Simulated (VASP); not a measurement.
# From one sheet to two: 1T-CdCl2 monolayer, part 5 of 5

What are the lattice, gap and band positions of 1T-CdCl2 monolayer, and what does a second sheet change?

VASP 6.6.1, plane waves and PAW; the level of theory is named at each step.

So far. Step 12 (A rigid stacking): Energy at zero smearing: -16.54953 eV. Step 13 (Relaxing the bilayer): The run ended after 3 ionic steps, 0.000 eV below its first step, once the forces on the free atoms met EDIFFG = -0.015.

### 14. Levels and bands of the bilayer

Level of this step: PBE with D3(BJ); plane waves and PAW (Cd, Cl) (VASP).

The same static run as for one sheet shows what the neighbour does to the levels.

The input, INCAR:

```
SYSTEM = CdCl2
PREC = Normal
ENCUT = 360
EDIFF = 1E-06
NELM = 120
ISMEAR = 0
SIGMA = 0.03
LREAL = .FALSE.
ALGO = Fast
GGA = PE
IVDW = 12
NBANDS = 32
LORBIT = 11
LWAVE = .FALSE.
LCHARG = .FALSE.
KPAR = 4
IDIPOL = 3
LDIPOL = .TRUE.
DIPOL = 0.5 0.5 0.5
LVHAR = .TRUE.
LVACPOTAV = .TRUE.
NEDOS = 1500
```

The input, POSCAR:

```
CdCl2
1.0
    3.8354012550      0.0000000000      0.0000000000
   -1.9177006275      3.3215549206      0.0000000000
    0.0000000000      0.0000000000     25.9688148200
Cd Cl
2 4
Direct
    0.0000000000      0.0000000000      0.3839387005
    0.6666666700      0.3333333300      0.6160612995
    0.3333333300      0.6666666700      0.3272967629
    0.6666666700      0.3333333300      0.4402976260
    0.0000000000      0.0000000000      0.5597023740
    0.3333333300      0.6666666700      0.6727032371
```

The input, KPOINTS:

```
Automatic mesh
0
Gamma
9 9 1
0 0 0
```

The input, KPOINTS_OPT:

```
Line mode
14
Line-mode
Reciprocal
  0.00000000   0.00000000   0.00000000 GAMMA
  0.50000000   0.00000000   0.00000000 M

  0.50000000   0.00000000   0.00000000 M
  0.33333333   0.33333333   0.00000000 K

  0.33333333   0.33333333   0.00000000 K
  0.00000000   0.00000000   0.00000000 GAMMA
```

Potentials, in the order of the species: Cd and Cl (PBE family, release 64).

Launch:

```
> mpirun -np 4 vasp_std
```

What it wrote:

```text
[... set-up lines as in an earlier step ...]
 entering main loop
       N       E                     dE             d eps       ncg     rms          rms(c)
DAV:   1     0.384238521887E+03    0.38424E+03   -0.18315E+04   784   0.989E+02
DAV:   2     0.255565682265E+02   -0.35868E+03   -0.35090E+03  1064   0.272E+02
DAV:   3    -0.157846880703E+02   -0.41341E+02   -0.41177E+02   824   0.929E+01
DAV:   4    -0.166368658672E+02   -0.85218E+00   -0.84993E+00   944   0.149E+01
DAV:   5    -0.166567245214E+02   -0.19859E-01   -0.19855E-01   904   0.232E+00    0.112E+01
RMM:   6    -0.154149958777E+02    0.12417E+01   -0.25182E+00   811   0.672E+00    0.957E+00
RMM:   7    -0.153503693665E+02    0.64627E-01   -0.13152E+00   842   0.427E+00    0.305E+00
RMM:   8    -0.153229447865E+02    0.27425E-01   -0.11018E-01   869   0.166E+00    0.114E+00
RMM:   9    -0.153254668086E+02   -0.25220E-02   -0.32739E-02   879   0.914E-01    0.339E-01
RMM:  10    -0.153252589520E+02    0.20786E-03   -0.33419E-03   895   0.366E-01    0.166E-01
RMM:  11    -0.153261753156E+02   -0.91636E-03   -0.24996E-03   867   0.281E-01    0.161E-01
RMM:  12    -0.153261591630E+02    0.16153E-04   -0.48219E-04   893   0.141E-01    0.502E-02
RMM:  13    -0.153262182265E+02   -0.59064E-04   -0.18474E-04   870   0.656E-02    0.164E-02
RMM:  14    -0.153264658985E+02   -0.24767E-03   -0.87497E-05   898   0.395E-02    0.127E-02
RMM:  15    -0.153265223032E+02   -0.56405E-04   -0.55155E-05   872   0.294E-02    0.161E-02
RMM:  16    -0.153265694703E+02   -0.47167E-04   -0.19023E-05   741   0.156E-02    0.106E-02
RMM:  17    -0.153265782295E+02   -0.87592E-05   -0.93259E-06   731   0.108E-02    0.276E-03
RMM:  18    -0.153265802627E+02   -0.20332E-05   -0.10638E-06   550   0.510E-03    0.282E-03
RMM:  19    -0.153265849463E+02   -0.46836E-05   -0.17072E-06   596   0.591E-03    0.227E-03
RMM:  20    -0.153265847984E+02    0.14790E-06   -0.31545E-07   431   0.240E-03
 [... a notice as in an earlier step ...]

   1 F= -.16549703E+02 E0= -.16549703E+02  d E =-.103453E-10
 Start KPOINTS_OPT (optional k-point list driver)
k-point batch [1-12\42]
       N       E                     dE             ncg
DAV:   1    -0.101813137850E+04   -0.69253E+04      792
DAV:   2    -0.537573755500E+04   -0.43576E+04     1056
DAV:   3    -0.588108065893E+04   -0.50534E+03      856
DAV:   4    -0.589117735954E+04   -0.10097E+02      920
DAV:   5    -0.589144156061E+04   -0.26420E+00      912
DAV:   6    -0.589145188305E+04   -0.10322E-01      920
DAV:   7    -0.589145238270E+04   -0.49965E-03      928
DAV:   8    -0.589145240934E+04   -0.26638E-04      928
DAV:   9    -0.589145241059E+04   -0.12464E-05      672
DAV:  10    -0.589145241072E+04   -0.13488E-06      568
[...]
k-point batch [37-42\42]
       N       E                     dE             ncg
DAV:   1     0.576889640986E+04   -0.13361E+04      392
DAV:   2     0.358320512265E+04   -0.21857E+04      512
DAV:   3     0.332652132240E+04   -0.25668E+03      456
DAV:   4     0.332186526665E+04   -0.46561E+01      432
DAV:   5     0.332173709237E+04   -0.12817E+00      456
DAV:   6     0.332173216705E+04   -0.49253E-02      440
DAV:   7     0.332173191636E+04   -0.25068E-03      464
DAV:   8     0.332173190235E+04   -0.14018E-04      440
DAV:   9     0.332173190154E+04   -0.81016E-06      320
```

The job ended after 58 s (4 MPI ranks of Intel Xeon Platinum 8259CL at 2.50GHz (Skylake/Cascade Lake), shared host; peak memory 1.1 GiB).

From OUTCAR (step 14):

```text
   NELECT =      52.0000    total number of electrons

 E-fermi :  -4.4258

 k-point     1 :       0.0000    0.0000    0.0000
  band No.  band energies     occupation
    ...
     22      -5.0022      2.00000
     23      -4.5919      2.00000
     24      -4.5919      2.00000
     25      -4.5517      2.00000
     26      -4.5516      2.00000
     27      -0.7999      0.00000
     28      -0.3165      0.00000
     29       1.7440      0.00000
     30       1.7778      0.00000
     31       3.1417      0.00000
    ...

 Edisp (eV)   -1.22312

  Total      -0.02013    -0.02013    -0.48571     0.00000     0.00000     0.00000
  in kB      -0.09751    -0.09751    -2.35225     0.00000     0.00000     0.00000
  external pressure =       -0.85 kB  Pullay stress =        0.00 kB

 POSITION                                       TOTAL-FORCE (eV/Angst)
 -----------------------------------------------------------------------------------
      0.00000      0.00000      9.97043         0.000000      0.000000      0.005311
      1.91770      1.10718     15.99838        -0.000000      0.000000     -0.005311
     -0.00000      2.21437      8.49951        -0.000000      0.000000      0.010600
      1.91770      1.10718     11.43401        -0.000000     -0.000000      0.011117
      0.00000      0.00000     14.53481         0.000000      0.000000     -0.011117
     -0.00000      2.21437     17.46931         0.000000     -0.000000     -0.010600
 -----------------------------------------------------------------------------------
    total drift:                                0.000012     -0.000007      0.000009

  FREE ENERGIE OF THE ION-ELECTRON SYSTEM (eV)
  ---------------------------------------------------
  free  energy   TOTEN  =       -16.5497027834 eV

  energy  without entropy=      -16.5497027834  energy(sigma->0) =      -16.54970278

 vacuum level on the upper side and lower side of the slab         3.417         3.417

[... 9 parts as in an earlier step ...]

[... 9 further parts left out ...]
```

This step gave:

```yaml
electronic_cycles: 20
fermi_energy: -4.426 eV
least_gap_on_mesh_and_path: 3.751 eV
least_direct_gap_on_mesh_and_path: 3.752 eV
vacuum_levels: 3.417, 3.417 eV
ionisation_potentials_of_the_upper_and_lower_face: 7.969, 7.969 eV
electron_affinities_of_the_upper_and_lower_face: 4.217, 4.217 eV
```

Electronic bands along the path, in eV, zero at the valence-band top; v1 is the highest filled band, c1 the lowest empty one:

```csv
point,v4,v3,v2,v1,c1,c2,c3,c4
Γ,-0.04,-0.04,0.00,0.00,3.75,4.23,6.30,6.33
0.54 of the way,-0.56,-0.19,-0.12,-0.04,4.90,4.95,7.06,7.42
M,-0.36,-0.15,-0.09,-0.06,4.65,4.89,6.88,7.26
0.46 of the way,-0.37,-0.36,-0.22,-0.11,4.95,5.13,7.43,7.77
K,-0.39,-0.34,-0.34,-0.27,5.30,5.30,8.25,8.42
0.54 of the way,-0.42,-0.36,-0.27,-0.10,4.97,5.02,7.74,7.77
Γ,-0.04,-0.04,0.00,0.00,3.75,4.23,6.30,6.33
```

Of the projections kept (Cd, Cl), the largest for each band there; the rest of the weight can lie on other orbitals:

```csv
point,v4,v3,v2,v1,c1,c2,c3,c4
Γ,Cl 0.88,Cl 0.88,Cl 0.88,Cl 0.88,Cl 0.51,Cl 0.54,Cd 0.60,Cd 0.66
M,Cl 0.88,Cl 0.88,Cl 0.89,Cl 0.88,Cd 0.66,Cd 0.63,Cd 0.53,Cd 0.51
K,Cl 0.90,Cl 0.90,Cl 0.90,Cl 0.90,Cd 0.58,Cd 0.58,Cd 0.55,Cl 0.51
Γ,Cl 0.88,Cl 0.88,Cl 0.88,Cl 0.88,Cl 0.51,Cl 0.54,Cd 0.60,Cd 0.66
```

Zero at the Fermi level. Table of planar average of the electrostatic potential by height:

```csv
height (Å),planar average of the electrostatic potential (eV)
0,7.84
1,7.84
2,7.84
3,7.84
4,7.84
5,7.84
6,7.84
7,7.61
8,0.550
9,-2.47
10,-0.420
11,-3.34
12,1.79
13,7.42
14,1.20
15,-2.96
16,-0.416
17,-2.84
18,1.16
19,7.64
20,7.84
21,7.84
22,7.84
23,7.84
24,7.84
25,7.84
```

Density of states in the PAW spheres, an atom over height of the layer and energy from the Fermi level.

Ten even steps from '0' (0.00 states/eV) to '9' (2.64 states/eV), each cell a mean:
```
000000
000000
202202
929929
716617
303303
303303
405504
404404
303303
101101
202202
101101
111111
222222
122221
000000
000000
000000
000000
000000
000000
```
Columns: height of the layer (Å) from 8.5 to 17.5 (not evenly spaced); rows upwards: energy from the Fermi level (eV) from -4.9 to 0.5.

The map of layer states is cut here 0.5 eV above the Fermi level, so it leaves out the states above that, and it starts at -5 eV, leaving out a taller peak below that would set the scale.

The vacuum level lies 7.97 eV above the highest filled level at the upper face; both faces agree, as the slab has next to no dipole.

The program found no field-free point at its default tolerance, but its printed level agrees with the flat part of the planar average.

### 15. Derived quantities

This step: monolayer and bilayer, PBE + D3(BJ); plane waves and PAW (VASP 6.6.1).

Derived from the runs above.

This step gave:

* polarisability per area of the slab or monolayer: 0.3190 Å
* gap with spin orbit: 3.928 eV
* binding energy: -11.28 meV/Å²
* interlayer gap: 3.101 Å
* bilayer gap: 3.751 eV
* bilayer level below vacuum: 7.969 eV
* lattice a: 3.835 Å
* lattice b: 3.835 Å
* thickness: 2.934 Å
* monolayer gap: 3.952 eV
* ionisation potential at the upper face: 7.973 eV

VASP counts both for electrons: a positive EFIELD is a field along -c, and a positive dipole, in electrons times A, points along -c. Field, by row:

```csv
EFIELD (eV/Å),dipole along z of the monolayer (e Å),energy change of the monolayer (eV)
-0.1,-0.02823,-0.001413
0,0,0
0.1,0.02823,-0.001413
```

Rigid sheets, 3.1 Å apart. Stackings, by row:

```csv
stacking,energy above the lowest (meV/Å²)
"same orientation, shift 0.67 0.33",0
"turned by 180 degrees, shift 0.33 0.67",0.002495
"same orientation, shift 0.00 0.00",0.04458
"same orientation, shift 0.33 0.67",9.146
"turned by 180 degrees, shift 0.00 0.00",9.205
```

The polarisability is the slope of the dipole against the field, as a volume for each unit of area.

### 16. Results

- lattice a: 3.84 Å
- monolayer gap: 3.95 eV
- gap with spin orbit: 3.93 eV
- binding energy: -11.3 meV/Å²
- bilayer gap: 3.75 eV
- polarisability per area of the slab or monolayer: 0.319 Å

The monolayer relaxes to a = 3.835 Å and has a gap of 3.95 eV (3.93 eV with spin-orbit coupling). The ionisation potential is 7.97 eV at both faces. Of 5 rigid stackings the lowest has the upper sheet in the same orientation and shifted by (0.67, 0.33) in cell vectors, and the highest lies 9.2 meV/Å² above it. The relaxation met its force threshold with the sheets still at the typed distance, 3.10 Å, so that is no equilibrium value; there they bind by 11.3 meV/Å². The next stacking lies close, and only the lowest was relaxed, so the order could change. The second sheet narrows the gap, to 3.75 eV. All runs are without spin polarisation. The bilayer keeps the monolayer's lattice, and only high-symmetry stackings were tried. Semilocal gaps are too small. Levels against the vacuum, binding and the bilayer's gap are without spin-orbit coupling.

[Lines on the potential files, build, host, timing and source positions are cut from VASP's logs without a mark.]

[Logs are printed without paths, hosts, clocks, repeated set-up lines and the standing remarks that a program may print on its own settings, such as how far it seeks lower states.]

[Hosts, paths, dates, database ids (printed as entryN), source tags and the programs' standing remarks are cut or masked in the printed files.]

[Runs that stopped without an error message from VASP are left out.]

[In band tables of VASP the shares of atoms and orbitals are scaled to a sum of 1 inside the atoms' spheres.]
